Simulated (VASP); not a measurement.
These are optB86b-vdW, VASP's PBE PAW potentials (set 64) (plane waves; VASP 6.6.1) values and carry that method's errors.

Input for VASP

### INCAR
```
SYSTEM = KCl
PREC = Accurate
ENCUT = 520
EDIFF = 1E-6
NELM = 100
ALGO = Normal
LREAL = .FALSE.
LASPH = .TRUE.
ISMEAR = 0
SIGMA = 0.05
GGA = MK
PARAM1 = 0.1234
PARAM2 = 1.0
LUSE_VDW = .TRUE.
AGGAC = 0.0
LWAVE = .FALSE.
LCHARG = .FALSE.
IBRION = 2
ISIF = 3
NSW = 60
EDIFFG = -0.01
```

KPOINTS:
```
Automatic mesh
0
Gamma
7 7 7
0 0 0
```

### POSCAR
```
KCl
1
    0.0000000000     3.1450000000     3.1450000000
    3.1450000000     0.0000000000     3.1450000000
    3.1450000000     3.1450000000     0.0000000000
K Cl
1 1
Direct
  0.0000000000   0.0000000000   0.0000000000
  0.5000000000   0.5000000000   0.5000000000
```

POTCAR, in this order: K_sv Cl (PBE.64 set). Program: vasp_std.

The resulting files:

### OUTCAR
```
 ion  position               nearest neighbor table
   1  0.000  0.000  0.000-   2 3.15   2 3.15   2 3.15   2 3.15   2 3.15   2 3.15
   2  0.500  0.500  0.500-   1 3.15   1 3.15   1 3.15   1 3.15   1 3.15   1 3.15
  LATTYP: Found a face centered cubic cell.
 ALAT       =     6.2900000000
 Subroutine PRICEL returns:
 Original cell was already a primitive cell.
 Subroutine GETGRP returns: Found 48 space group operations
The static configuration has the point symmetry O_h .
The dynamic configuration has the point symmetry O_h .
 Subroutine INISYM returns: Found 48 space group operations
 Subroutine IBZKPT returns following result:
 Found     20 irreducible k-points:

 Following reciprocal coordinates:
            Coordinates               Weight
  0.000000  0.000000  0.000000      1.000000
  0.142857  0.000000  0.000000      8.000000
  0.285714  0.000000  0.000000      8.000000
  0.428571  0.000000  0.000000      8.000000
  0.142857  0.142857  0.000000      6.000000
  0.285714  0.142857  0.000000     24.000000
  0.428571  0.142857  0.000000     24.000000
 -0.428571  0.142857  0.000000     24.000000
 -0.285714  0.142857  0.000000     24.000000
 -0.142857  0.142857  0.000000     12.000000
  0.285714  0.285714  0.000000      6.000000
  0.428571  0.285714  0.000000     24.000000
 -0.428571  0.285714  0.000000     24.000000
 -0.285714  0.285714  0.000000     12.000000
  0.428571  0.428571  0.000000      6.000000
 -0.428571  0.428571  0.000000     12.000000
  0.428571  0.285714  0.142857     24.000000
 -0.428571  0.285714  0.142857     48.000000
 -0.428571  0.428571  0.142857     24.000000
 -0.285714  0.428571  0.142857     24.000000
   k-points           NKPTS =     20   k-points in BZ     NKDIM =     20   number of bands    NBANDS=     12
   number of dos      NEDOS =    301   number of ions     NIONS =      2
   total plane-waves  NPLWV =  46656
   dimension x,y,z NGX =    36 NGY =   36 NGZ =   36
   dimension x,y,z NGXF=    72 NGYF=   72 NGZF=   72
   ions per type =               1   1
   PREC   = accura    normal or accurate (medium, high low for compatibility)
   ISTART =      0    job   : 0-new  1-cont  2-samecut
   ICHARG =      2    charge: 1-file 2-atom 10-const
   ISPIN  =      1    spin polarized calculation?
   LNONCOLLINEAR =      F non collinear calculations
   LSORBIT =      F    spin-orbit coupling
   INIWAV =      1    electr: 0-lowe 1-rand  2-diag
   ENCUT  =  520.0 eV  38.22 Ry    6.18 a.u.   8.27  8.27  8.27*2*pi/ulx,y,z
   NELM   =    100;   NELMIN=  2; NELMDL= -5     # of ELM steps
   EDIFF  = 0.1E-05   stopping-criterion for ELM
   LREAL  =      F    real-space projection
   NLSPLINE    = F    spline interpolate recip. space projectors
   LMAXMIX     =    2 max onsite mixed and CHGCAR
   VOSKOWN=      0    Vosko Wilk Nusair interpolation
   EDIFFG = -.1E-01   stopping-criterion for IOM
   NSW    =     60    number of steps for IOM
   NBLOCK =      1;   KBLOCK =     60    inner block; outer block
   IBRION =      2    ionic relax: 0-MD 1-quasi-New 2-CG
   NFREE  =      1    steps in history (QN), initial steepest desc. (CG)
   ISIF   =      3    stress and relaxation
   ISYM   =      2    0-nonsym 1-usesym 2-fastsym
   TEIN   =    0.0    initial temperature
   TEBEG  =    0.0;   TEEND  =   0.0 temperature during run
   SMASS  =  -3.00    Nose mass-parameter (am)
   PSTRESS=    0.0 pullay stress
   NELECT =      16.0000    total number of electrons
   EFERMI =   0.00;   METHOD = LEGACY
   ISMEAR =     0;   SIGMA  =   0.05  broadening in eV -4-tet -1-fermi 0-gaus
   IALGO  =     38    algorithm
   LDIAG  =      T    sub-space diagonalisation (order eigenvalues)
   IMIX   =      4    mixing-type and parameters
     AMIX     =   0.40;   BMIX     =  1.00
     AMIX_MAG =   1.60;   BMIX_MAG =  1.00
...
```

OSZICAR:
```
       N       E                     dE             d eps       ncg     rms          rms(c)
DAV:   1     0.108362511028E+03    0.10836E+03   -0.73148E+03   488   0.119E+03
DAV:   2     0.337433832011E+01   -0.10499E+03   -0.97319E+02   584   0.276E+02
DAV:   3    -0.310460442766E+01   -0.64789E+01   -0.64484E+01   624   0.638E+01
DAV:   4    -0.333267446162E+01   -0.22807E+00   -0.22783E+00   860   0.110E+01
DAV:   5    -0.333406486601E+01   -0.13904E-02   -0.13904E-02   632   0.836E-01    0.345E+00
DAV:   6    -0.305719271643E+01    0.27687E+00   -0.52805E-01   588   0.404E+00    0.281E+00
DAV:   7    -0.304188331046E+01    0.15309E-01   -0.12603E-01   608   0.218E+00    0.160E+00
DAV:   8    -0.305188617842E+01   -0.10003E-01   -0.20026E-02   632   0.125E+00    0.192E-01
DAV:   9    -0.305241475706E+01   -0.52858E-03   -0.11682E-03   648   0.233E-01    0.992E-02
DAV:  10    -0.305294209313E+01   -0.52734E-03   -0.47113E-04   564   0.197E-01    0.112E-02
DAV:  11    -0.305295144995E+01   -0.93568E-05   -0.16159E-05   692   0.354E-02    0.610E-03
DAV:  12    -0.305295356789E+01   -0.21179E-05   -0.35783E-06   592   0.154E-02    0.297E-03
DAV:  13    -0.305295360900E+01   -0.41113E-07   -0.56383E-07   468   0.622E-03
   1 F= -.30529536E+01 E0= -.30529536E+01  d E =-.305295E+01
       N       E                     dE             d eps       ncg     rms          rms(c)
DAV:   1    -0.306233831020E+01   -0.93847E-02   -0.19063E-01   568   0.441E+00    0.615E-01
DAV:   2    -0.305518905934E+01    0.71493E-02   -0.17549E-02   596   0.121E+00    0.221E-01
DAV:   3    -0.305370685569E+01    0.14822E-02   -0.45264E-03   820   0.576E-01    0.174E-01
DAV:   4    -0.305373838241E+01   -0.31527E-04   -0.23132E-04   904   0.884E-02    0.860E-02
DAV:   5    -0.305377301895E+01   -0.34637E-04   -0.13506E-04   832   0.619E-02    0.127E-02
DAV:   6    -0.305377104762E+01    0.19713E-05   -0.41527E-06   648   0.207E-02    0.673E-03
DAV:   7    -0.305377318420E+01   -0.21366E-05   -0.17216E-06   600   0.105E-02    0.542E-03
DAV:   8    -0.305377244568E+01    0.73852E-06   -0.29208E-07   360   0.593E-03
   2 F= -.30537724E+01 E0= -.30537724E+01  d E =-.818837E-03
       N       E                     dE             d eps       ncg     rms          rms(c)
DAV:   1    -0.306084870745E+01   -0.70755E-02   -0.15261E-01   560   0.395E+00    0.551E-01
DAV:   2    -0.305513237424E+01    0.57163E-02   -0.14001E-02   588   0.108E+00    0.198E-01
DAV:   3    -0.305394202317E+01    0.11904E-02   -0.36362E-03   796   0.517E-01    0.156E-01
DAV:   4    -0.305396871637E+01   -0.26693E-04   -0.18529E-04   900   0.792E-02    0.770E-02
DAV:   5    -0.305399740423E+01   -0.28688E-04   -0.10889E-04   832   0.557E-02    0.114E-02
DAV:   6    -0.305399576313E+01    0.16411E-05   -0.32534E-06   600   0.186E-02    0.618E-03
DAV:   7    -0.305399773863E+01   -0.19755E-05   -0.16144E-06   536   0.103E-02    0.551E-03
DAV:   8    -0.305399700160E+01    0.73703E-06   -0.32753E-07   320   0.622E-03
   3 F= -.30539970E+01 E0= -.30539970E+01  d E =-.104339E-02
```

**OUTCAR**
```
------------------------ aborting loop because EDIFF is reached ----------------------------------------
  FORCE on cell =-STRESS in cart. coord.  units (eV):
  Direction    XX          YY          ZZ          XY          YZ          ZX
  --------------------------------------------------------------------------------------
  Total        0.0020171      0.0020171      0.0020171      0.0000000     -0.0000000      0.0000000
  in kB        0.0528358      0.0528358      0.0528358      0.0000000     -0.0000000      0.0000000
  external PRESSURE =       0.0528358 kB  Pullay stress =       0.0000000 kB
  volume of cell :       61.17
      direct lattice vectors                 reciprocal lattice vectors
    -0.000000000  3.127225348  3.127225348    -0.159886143  0.159886143  0.159886143
     3.127225348 -0.000000000  3.127225348     0.159886143 -0.159886143  0.159886143
     3.127225348  3.127225348 -0.000000000     0.159886143  0.159886143 -0.159886143
  FREE ENERGIE OF THE ION-ELECTRON SYSTEM (eV)
  ---------------------------------------------------
  free  energy   TOTEN  =        -3.0539970016 eV

  energy  without entropy=       -3.0539970016  energy(sigma->0) =       -3.05399700

 reached required accuracy - stopping structural energy minimisation
```
(Selected blocks of OUTCAR.)

### CONTCAR
```
KCl
   1.00000000000000
    -0.0000000000000000    3.1272253483818337    3.1272253483818337
     3.1272253483818337   -0.0000000000000000    3.1272253483818337
     3.1272253483818337    3.1272253483818337   -0.0000000000000000
  K               Cl
     1     1
Direct
     0.0000000000000000    0.0000000000000000    0.0000000000000000
     0.5000000000000000    0.5000000000000000    0.5000000000000000
```

The compound is KCl in the rock salt structure. This run relaxes it. Symmetry was kept, so distortions that lower it aren't found.
